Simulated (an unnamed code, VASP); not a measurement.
## Cross-check of W (W(310) slab) between VASP and the unnamed code

Wanted: the spread between two codes on one cell, functional and k mesh. The cell is taken from a series of runs on this material, whose earlier steps may have relaxed, scaled, displaced or heated it; both programs get it as it stands.

Calculated with the unnamed code; plane waves, with VASP 6.6.1 beside it; PBE.

### Step 1. Starting point

The cell holds 26 atoms: 26 W. Cell: a = 6.370 Å, b = 5.282 Å, c = 27.086 Å, α = 90.0°, β = 90.0°, γ = 107.5°. It derives from W. Slab of W cut on (3 1 0), 12.1 A thick, 2 x 1 surface cells, both faces free; (so at first; earlier steps may have moved the atoms). Lattice constants are starting values near those of PBE. Vacuum lies along c.

### Step 2. VASP: single point, PBE

With cell and atoms fixed, the geometry can't cause a difference; cores, projectors, grids and the points listed under the comparison can.

Lines of VASP's logs that name or quote its potential files are left out.

File INCAR:

```
SYSTEM = W
PREC = Accurate
ENCUT = 520
EDIFF = 1E-06
NELM = 120
ISMEAR = -1
SIGMA = 0.1
LREAL = .FALSE.
ALGO = Normal
GGA = PE
NBANDS = 96
LASPH = .TRUE.
LORBIT = 11
LWAVE = .FALSE.
LCHARG = .FALSE.
ISIF = 2
GGA_COMPAT = .FALSE.
KPAR = 4
```

File POSCAR:

```
W
1.0
    6.3700000000      0.0000000000      0.0000000000
   -1.5925000000      5.0359300000      0.0000000000
    0.0000000000      0.0000000000     27.0862300000
W
26
Direct
    0.2966700000      0.1863800000      0.2844400000
    0.4527200000      0.8095000000      0.3142100000
    0.1005600000      0.4021500000      0.3506200000
    0.2493400000      0.9976300000      0.3891600000
    0.3993200000      0.5968400000      0.4256800000
    0.0496600000      0.1990500000      0.4628800000
    0.2000000000      0.8000000000      0.5000000000
    0.3503400000      0.4009500000      0.5371200000
    0.0006800000      0.0031600000      0.5743200000
    0.1506600000      0.6023700000      0.6108400000
    0.2994400000      0.1978500000      0.6493800000
    0.4472800000      0.7905000000      0.6857900000
    0.1033300000      0.4136200000      0.7155600000
    0.7966700000      0.1863800000      0.2844400000
    0.9527200000      0.8095000000      0.3142100000
    0.6005600000      0.4021500000      0.3506200000
    0.7493400000      0.9976300000      0.3891600000
    0.8993200000      0.5968400000      0.4256800000
    0.5496600000      0.1990500000      0.4628800000
    0.7000000000      0.8000000000      0.5000000000
    0.8503400000      0.4009500000      0.5371200000
    0.5006800000      0.0031600000      0.5743200000
    0.6506600000      0.6023700000      0.6108400000
    0.7994400000      0.1978500000      0.6493800000
    0.9472800000      0.7905000000      0.6857900000
    0.6033300000      0.4136200000      0.7155600000
```

File KPOINTS:

```
Automatic mesh
0
Gamma
6 7 1
0 0 0
```

The projector-augmented-wave data sets are W (PBE family, release 64).

On the command line:

```bash
$ mpirun -np 4 vasp_std
```

Numbers of over 12 decimals in the logs are rounded to 6 here.

What it wrote:

```text
[banner, memory and clock lines left out]
running    4 mpi-ranks, on    1 nodes
 distrk:  each k-point on    1 cores,    4 groups
 distr:  one band on    1 cores,    1 groups

 POSCAR found type information on POSCAR W
 POSCAR found :  1 types and      26 ions
|                                                                             |
|               ----> ADVICE to this user running VASP <----                  |
|                                                                             |
|     You have a (more or less) 'large supercell' and for larger cells it     |
|     might be more efficient to use real-space projection operators.         |
|     Therefore, try LREAL= Auto in the INCAR file.                           |
|     Mind: For very accurate calculation, you might also keep the            |
|     reciprocal projection scheme (i.e. LREAL=.FALSE.).                      |
|                                                                             |

 LDA part: xc-table for (Slater+PW92), standard interpolation
 POSCAR, INCAR and KPOINTS ok, starting setup
 FFT: planning ... GRIDC
 FFT: planning ... GRID_SOFT
 FFT: planning ... GRID
 WAVECAR not read
 entering main loop
       N       E                     dE             d eps       ncg     rms          rms(c)
DAV:   1     0.800705163358E+03    0.80071E+03   -0.61508E+04  4224   0.134E+03
DAV:   2    -0.223786394141E+03   -0.10245E+04   -0.97384E+03  5608   0.301E+02
DAV:   3    -0.336244656126E+03   -0.11246E+03   -0.10810E+03  5776   0.883E+01
DAV:   4    -0.344752339494E+03   -0.85077E+01   -0.83179E+01  6648   0.211E+01
DAV:   5    -0.345155144613E+03   -0.40281E+00   -0.39390E+00  6576   0.474E+00    0.958E+01
DAV:   6    -0.341661152806E+03    0.34940E+01   -0.11869E+02  7136   0.267E+01    0.514E+01
DAV:   7    -0.530776180349E+03   -0.18912E+03   -0.17374E+03  8208   0.124E+02    0.433E+01
DAV:   8    -0.334737069569E+03    0.19604E+03   -0.79521E+02  7392   0.771E+01    0.276E+01
DAV:   9    -0.327350207735E+03    0.73869E+01   -0.15055E+02  6952   0.302E+01    0.134E+01
DAV:  10    -0.325019690696E+03    0.23305E+01   -0.19207E+01  7120   0.108E+01    0.870E+00
DAV:  11    -0.324740667994E+03    0.27902E+00   -0.16962E+00  6384   0.360E+00    0.728E+00
DAV:  12    -0.324526703946E+03    0.21396E+00   -0.27014E-01  7160   0.107E+00    0.630E+00
DAV:  13    -0.324061374278E+03    0.46533E+00   -0.46045E-01  6232   0.116E+00    0.381E+00
DAV:  14    -0.323704517535E+03    0.35686E+00   -0.17962E+00  6568   0.232E+00    0.178E+00
[...]
DAV:  29    -0.323711233017E+03   -0.25558E-04   -0.16654E-06  3256   0.352E-03    0.482E-03
DAV:  30    -0.323711251215E+03   -0.18198E-04   -0.15485E-06  3328   0.285E-03    0.563E-03
DAV:  31    -0.323711262620E+03   -0.11405E-04   -0.49534E-07  2888   0.295E-03    0.365E-03
DAV:  32    -0.323711268896E+03   -0.62759E-05   -0.51371E-07  2760   0.171E-03    0.133E-03
DAV:  33    -0.323711274011E+03   -0.51149E-05   -0.35022E-07  2872   0.167E-03    0.223E-03
DAV:  34    -0.323711275046E+03   -0.10355E-05   -0.14916E-07  2640   0.107E-03    0.134E-03
DAV:  35    -0.323711276971E+03   -0.19241E-05   -0.12856E-07  2776   0.898E-04    0.112E-03
DAV:  36    -0.323711277440E+03   -0.46928E-06   -0.63212E-08  2640   0.540E-04
   1 F= -.32371128E+03 E0= -.32344149E+03  d E =-.539569E+00
```

From OUTCAR (step 2):

```text
ion  position               nearest neighbor table
   1  0.297  0.186  0.284-  15 2.60   2 2.61  16 2.63   3 2.63   4 2.99  14 3.19  14 3.19   2 3.24

  LATTYP: Found a simple monoclinic cell.
 ALAT       =     5.2817276733
 B/A-ratio  =     5.1282897710
 C/A-ratio  =     1.2060447630
 COS(beta)  =    -0.3015111908

 Subroutine GETGRP returns: Found  2 space group operations
 (whereof  1 operations were pure point group operations)

The static configuration has the point symmetry C_1 .
 The point group associated with its full space group is S_2 .

 Found     22 irreducible k-points:

   k-points           NKPTS =     22   k-points in BZ     NKDIM =     22   number of bands    NBANDS=     96

   dimension x,y,z NGX =    48 NGY =   40 NGZ =  210
   dimension x,y,z NGXF=    96 NGYF=   80 NGZF=  420

   ENCUT  =  520.0 eV  38.22 Ry    6.18 a.u.  11.84  9.82 50.36*2*pi/ulx,y,z

   NELECT =     156.0000    total number of electrons

 k-points in reciprocal lattice and weights: Automatic mesh
   0.00000000  0.00000000  0.00000000       0.024
   0.16666667  0.00000000  0.00000000       0.048
   0.33333333 -0.00000000  0.00000000       0.048
   0.50000000 -0.00000000  0.00000000       0.024
   0.00000000  0.14285714  0.00000000       0.048
   0.16666667  0.14285714  0.00000000       0.048
   0.33333333  0.14285714  0.00000000       0.048
   0.50000000  0.14285714  0.00000000       0.048
  -0.33333333  0.14285714  0.00000000       0.048
[...]
-0.33333333  0.42857143  0.00000000       0.048
  -0.16666667  0.42857143  0.00000000       0.048

 average (electrostatic) potential at core
       1 -44.0052       2 -44.0674       3 -44.1233       4 -44.1678       5 -44.1302
       6 -44.1797       7 -44.1435       8 -44.1797       9 -44.1301      10 -44.1678
      11 -44.1233      12 -44.0674      13 -44.0052      14 -44.0052      15 -44.0674
      16 -44.1233      17 -44.1678      18 -44.1302      19 -44.1797      20 -44.1435
      21 -44.1797      22 -44.1301      23 -44.1678      24 -44.1233      25 -44.0674
      26 -44.0052

 E-fermi :   1.6008

 k-point     1 :       0.0000    0.0000    0.0000
  band No.  band energies     occupation
    ...
     75       1.2625      1.93433
     76       1.2925      1.91242
     77       1.5839      1.08437
     78       1.6385      0.81385
     79       1.7049      0.52211
     80       1.7689      0.31400
     81       1.8769      0.11897
     82       1.9635      0.05184
     83       2.0077      0.03362
     84       2.0651      0.01908
    ...

 k-point     2 :       0.1667    0.0000    0.0000
  band No.  band energies     occupation
    ...
     76       1.3505      1.84867
     77       1.3699      1.81920
     78       1.4472      1.64587
     79       1.5624      1.18964
     80       1.5723      1.14160
     81       1.7562      0.34895
     82       1.9060      0.09031
     83       1.9347      0.06855
     84       2.0897      0.01495
     85       2.1663      0.00698
    ...

 k-point     3 :       0.3333   -0.0000    0.0000
  band No.  band energies     occupation
    ...
     75       0.9355      1.99742
     76       0.9855      1.99575
     77       1.0568      1.99136
     78       1.3307      1.87423
     79       1.4889      1.50754
     80       1.7247      0.44924
     81       1.7673      0.31830
     82       1.8213      0.19858
     83       1.9601      0.05357
     84       2.0125      0.03208
    ...

  Total      -23.6692756    -21.6391817     -8.3858906      0.0400657     -0.0315470      0.0070283
  in kB      -43.6443340    -39.9009960    -15.4629408      0.0738782     -0.0581703      0.0129597
  external PRESSURE =     -33.0027570 kB  Pullay stress =       0.0000000 kB

  energy-cutoff  :      520.00
  volume of cell :      868.90
      direct lattice vectors                 reciprocal lattice vectors
     6.370000000  0.000000000  0.000000000     0.156985871  0.049643264  0.000000000
    -1.592500000  5.035930000  0.000000000     0.000000000  0.198573054  0.000000000
     0.000000000  0.000000000 27.086230000     0.000000000  0.000000000  0.036919128

 POSITION                                       TOTAL-FORCE (eV/Angst)
 -----------------------------------------------------------------------------------
      1.59298      0.93860      7.70441         0.005854     -0.072384      0.322794
      1.59470      4.07659      8.51076        -0.015305      0.132762      0.081988
      0.00014      2.02520      9.49697         0.006401     -0.059333     -0.043654
     -0.00043      5.02399     10.54088         0.008509     -0.001325     -0.004325
      1.59320      3.00564     11.53007        -0.010672     -0.006265     -0.035155
     -0.00065      1.00240     12.53767         0.011049      0.015572      0.001630
      0.00000      4.02874     13.54312        -0.000000      0.000000      0.000000
      1.59315      2.01916     14.54856        -0.011049     -0.015572     -0.001630
     -0.00070      0.01591     15.55616         0.010672      0.006265      0.035155
      0.00043      3.03349     16.54535        -0.008509      0.001325      0.004325
      1.59236      0.99636     17.58926        -0.006401      0.059333      0.043654
      1.59030      3.98090     18.57547         0.015305     -0.132762     -0.081988
     -0.00048      2.08296     19.38182        -0.005854      0.072384     -0.322794
      4.77798      0.93860      7.70441         0.005854     -0.072384      0.322794
      4.77970      4.07659      8.51076        -0.015305      0.132762      0.081988
      3.18514      2.02520      9.49697         0.006401     -0.059333     -0.043654
      3.18457      5.02399     10.54088         0.008509     -0.001325     -0.004325
      4.77820      3.00564     11.53007        -0.010672     -0.006265     -0.035155
      3.18435      1.00240     12.53767         0.011049      0.015572      0.001630
      3.18500      4.02874     13.54312        -0.000000      0.000000      0.000000
      4.77815      2.01916     14.54856        -0.011049     -0.015572     -0.001630
      3.18430      0.01591     15.55616         0.010672      0.006265      0.035155
      3.18543      3.03349     16.54535        -0.008509      0.001325      0.004325
      4.77736      0.99636     17.58926        -0.006401      0.059333      0.043654
      4.77530      3.98090     18.57547         0.015305     -0.132762     -0.081988
      3.18452      2.08296     19.38182        -0.005854      0.072384     -0.322794
 -----------------------------------------------------------------------------------
    total drift:                               -0.000000      0.000002     -0.000001

  FREE ENERGIE OF THE ION-ELECTRON SYSTEM (eV)
  ---------------------------------------------------
  free  energy   TOTEN  =      -323.7112774398 eV

  energy  without entropy=     -323.1717081198  energy(sigma->0) =     -323.44149278

 total charge
# of ion       s       p       d       tot
------------------------------------------
    1        0.698   0.428   4.124   5.250
    2        0.667   0.575   4.093   5.335
    3        0.688   0.679   4.156   5.523
    4        0.666   0.705   4.134   5.504
    5        0.667   0.693   4.133   5.493
    6        0.670   0.704   4.124   5.499
    7        0.668   0.705   4.119   5.492
    8        0.670   0.704   4.124   5.499
    9        0.667   0.693   4.133   5.493
   10        0.666   0.705   4.134   5.504
   11        0.688   0.679   4.156   5.523
   12        0.667   0.575   4.093   5.335
   13        0.698   0.428   4.124   5.250
   14        0.698   0.428   4.124   5.250
   15        0.667   0.575   4.093   5.335
   16        0.688   0.679   4.156   5.523
   17        0.666   0.705   4.134   5.504
   18        0.667   0.693   4.133   5.493
   19        0.670   0.704   4.124   5.499
   20        0.668   0.705   4.119   5.492
   21        0.670   0.704   4.124   5.499
   22        0.667   0.693   4.133   5.493
   23        0.666   0.705   4.134   5.504
   24        0.688   0.679   4.156   5.523
   25        0.667   0.575   4.093   5.335
   26        0.698   0.428   4.124   5.250
--------------------------------------------------
tot         17.560  16.544 107.293 141.397

[... 3 further parts left out ...]
```

The data set W keeps the semicore shell frozen, which is cheaper and a little less accurate.

[end of part 1 of 2]

[Lines on the potential files, build, host, timing and source positions are cut from VASP's logs without a mark.]

[Logs are printed without paths, hosts, clocks, repeated set-up lines and the standing remarks that a program may print on its own settings, such as how far it seeks lower states.]

[Hosts, paths, dates, database ids (printed as entryN), source tags and the programs' standing remarks are cut or masked in the printed files.]

[VASP runs that did not converge can be left out without a line of their own.]
